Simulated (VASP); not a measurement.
Calculation: LDA (Ceperley-Alder, Perdew-Zunger), VASP's LDA PAW potentials (set 64) (plane waves; VASP).

The input files of a VASP run:

File POSCAR:
```
Rb atom
1
   12.0000000000     0.0000000000     0.0000000000
    0.0000000000    12.5000000000     0.0000000000
    0.0000000000     0.0000000000    13.0000000000
Rb
1
Direct
  0.0000000000   0.0000000000   0.0000000000
```

### INCAR
```
SYSTEM = Rb atom
PREC = Normal
ENCUT = 520
EDIFF = 1E-6
NELM = 100
ALGO = Normal
LREAL = .FALSE.
LASPH = .TRUE.
ISMEAR = 0
SIGMA = 0.01
LMAXMIX = 4
ISPIN = 2
MAGMOM = 1
LORBIT = 10
LWAVE = .TRUE.
LCHARG = .FALSE.
ISYM = 0
NUPDOWN = 1
```

### KPOINTS
```
Automatic mesh
0
Gamma
 1 1 1
0 0 0
```

POTCAR, in this order: Rb_sv (LDA.64 set). Program: vasp_gam.

What VASP printed:

OUTCAR:
```
 ion  position               nearest neighbor table
   1  0.000  0.000  0.000-
 Subroutine IBZKPT returns following result:
 Found      1 irreducible k-points:

 Following reciprocal coordinates:
            Coordinates               Weight
  0.000000  0.000000  0.000000      1.000000
   k-points           NKPTS =      1   k-points in BZ     NKDIM =      1   number of bands    NBANDS=      9
   number of dos      NEDOS =    301   number of ions     NIONS =      1
   total plane-waves  NPLWV = 392000
   dimension x,y,z NGX =    70 NGY =   70 NGZ =   80
   dimension x,y,z NGXF=   140 NGYF=  140 NGZF=  160
   ions per type =               1
   PREC   = normal    normal or accurate (medium, high low for compatibility)
   ISTART =      0    job   : 0-new  1-cont  2-samecut
   ICHARG =      2    charge: 1-file 2-atom 10-const
   ISPIN  =      2    spin polarized calculation?
   LNONCOLLINEAR =      F non collinear calculations
   LSORBIT =      F    spin-orbit coupling
   INIWAV =      1    electr: 0-lowe 1-rand  2-diag
   ENCUT  =  520.0 eV  38.22 Ry    6.18 a.u.  22.31 23.24 24.17*2*pi/ulx,y,z
   NELM   =    100;   NELMIN=  2; NELMDL= -5     # of ELM steps
   EDIFF  = 0.1E-05   stopping-criterion for ELM
   LREAL  =      F    real-space projection
   NLSPLINE    = F    spline interpolate recip. space projectors
   LMAXMIX     =    4 max onsite mixed and CHGCAR
   VOSKOWN=      0    Vosko Wilk Nusair interpolation
   EDIFFG = 0.1E-04   stopping-criterion for IOM
   NSW    =      0    number of steps for IOM
   NBLOCK =      1;   KBLOCK =      1    inner block; outer block
   IBRION =     -1    ionic relax: 0-MD 1-quasi-New 2-CG
   NFREE  =      0    steps in history (QN), initial steepest desc. (CG)
   ISIF   =      2    stress and relaxation
   ISYM   =      0    0-nonsym 1-usesym 2-fastsym
   TEIN   =    0.0    initial temperature
   TEBEG  =    0.0;   TEEND  =   0.0 temperature during run
   SMASS  =  -3.00    Nose mass-parameter (am)
   PSTRESS=    0.0 pullay stress
   NELECT =       9.0000    total number of electrons
...
```

**OSZICAR**
```
       N       E                     dE             d eps       ncg     rms          rms(c)
DAV:   1     0.104432979347E+03    0.10443E+03   -0.14881E+03    36   0.483E+02
DAV:   2     0.382990488870E+02   -0.66134E+02   -0.66012E+02    70   0.596E+01
DAV:   3     0.207016755283E+01   -0.36229E+02   -0.36225E+02    38   0.813E+01
DAV:   4     0.102011623363E+00   -0.19682E+01   -0.19681E+01    39   0.262E+01
DAV:   5     0.747288117153E-01   -0.27283E-01   -0.27281E-01    55   0.358E+00    0.311E+00
DAV:   6    -0.112309534355E-01   -0.85960E-01   -0.23220E-01    36   0.257E+00    0.795E-01
DAV:   7    -0.944754572517E-01   -0.83245E-01   -0.37057E-02    38   0.998E-01    0.270E-01
DAV:   8    -0.116133841562E+00   -0.21658E-01   -0.11511E-03    48   0.202E-01    0.834E-02
DAV:   9    -0.129455685671E+00   -0.13322E-01   -0.25521E-04    36   0.739E-02    0.396E-02
DAV:  10    -0.136544838667E+00   -0.70892E-02   -0.65740E-05    38   0.444E-02    0.177E-02
DAV:  11    -0.138848485051E+00   -0.23036E-02   -0.12018E-05    56   0.198E-02    0.907E-03
DAV:  12    -0.139864566830E+00   -0.10161E-02   -0.35047E-06    38   0.796E-03    0.348E-03
DAV:  13    -0.140182150206E+00   -0.31758E-03   -0.18216E-06    37   0.345E-03    0.163E-03
DAV:  14    -0.140237078926E+00   -0.54929E-04   -0.67542E-07    38   0.201E-03    0.121E-03
DAV:  15    -0.140262490835E+00   -0.25412E-04   -0.10097E-06    39   0.243E-03    0.886E-04
DAV:  16    -0.140281409503E+00   -0.18919E-04   -0.94128E-07    40   0.188E-03    0.622E-04
DAV:  17    -0.140288415354E+00   -0.70059E-05   -0.27667E-07    40   0.123E-03    0.431E-04
DAV:  18    -0.140293629613E+00   -0.52143E-05   -0.12923E-07    39   0.798E-04    0.364E-04
DAV:  19    -0.140295459799E+00   -0.18302E-05   -0.72456E-08    38   0.560E-04    0.251E-04
DAV:  20    -0.140296588955E+00   -0.11292E-05   -0.12376E-07    37   0.505E-04    0.102E-04
DAV:  21    -0.140297156782E+00   -0.56783E-06   -0.31096E-08    31   0.240E-04
   1 F= -.14029716E+00 E0= -.14029716E+00  d E =-.136849E-13  mag=     1.0000
```

File OUTCAR:
```
------------------------ aborting loop because EDIFF is reached ----------------------------------------
  FORCE on cell =-STRESS in cart. coord.  units (eV):
  Direction    XX          YY          ZZ          XY          YZ          ZX
  --------------------------------------------------------------------------------------
  Total       -0.0642947     -0.0446906     -0.0314562      0.0000012     -0.0000002      0.0000006
  in kB       -0.0528264     -0.0367191     -0.0258453      0.0000009     -0.0000002      0.0000005
  external PRESSURE =      -0.0384636 kB  Pullay stress =       0.0000000 kB
  volume of cell :     1950.00
      direct lattice vectors                 reciprocal lattice vectors
    12.000000000  0.000000000  0.000000000     0.083333333  0.000000000  0.000000000
     0.000000000 12.500000000  0.000000000     0.000000000  0.080000000  0.000000000
     0.000000000  0.000000000 13.000000000     0.000000000  0.000000000  0.076923077
 POSITION                                       TOTAL-FORCE (eV/Angst)
 -----------------------------------------------------------------------------------
      0.00000      0.00000      0.00000         0.000001     -0.000001      0.000001
 -----------------------------------------------------------------------------------
    total drift:                                0.000001     -0.000001      0.000001
  FREE ENERGIE OF THE ION-ELECTRON SYSTEM (eV)
  ---------------------------------------------------
  free  energy   TOTEN  =        -0.1402971568 eV

  energy  without entropy=       -0.1402971568  energy(sigma->0) =       -0.14029716

 total charge

# of ion       s       p       d       tot
------------------------------------------
    1        1.976   5.297   0.000   7.273

 magnetization (x)

# of ion       s       p       d       tot
------------------------------------------
    1        0.049  -0.003   0.000   0.046
```
(Selected blocks of OUTCAR.)

OUTCAR:
```
 val. band max:       -2.4292781039   @ k =   0.0000   0.0000   0.0000

 cond. band min:      -1.8448803798   @ k =   0.0000   0.0000   0.0000


 Fermi energy:        -2.3168323865

 spin component 1

 k-point     1 :       0.0000    0.0000    0.0000
  band No.  band energies     occupation
      1     -31.7614      1.00000
      2     -15.9047      1.00000
      3     -15.9044      1.00000
      4     -15.9040      1.00000
      5      -2.4293      1.00000
      6      -0.7368      0.00000
      7      -0.7170      0.00000
      8      -0.6914      0.00000
      9      -0.2276      0.00000

 Fermi energy:       -15.7844225855

 spin component 2

 k-point     1 :       0.0000    0.0000    0.0000
  band No.  band energies     occupation
      1     -31.7240      1.00000
      2     -15.8370      1.00000
      3     -15.8367      1.00000
      4     -15.8361      1.00000
      5      -1.8449      0.00000
      6      -0.2706      0.00000
      7      -0.2376      0.00000
      8      -0.1969      0.00000
      9      -0.0977      0.00000
```

The atom is in its ground configuration: filled 4s and 4p shells and one unpaired 5s electron.

The cell is a free atom in a box.
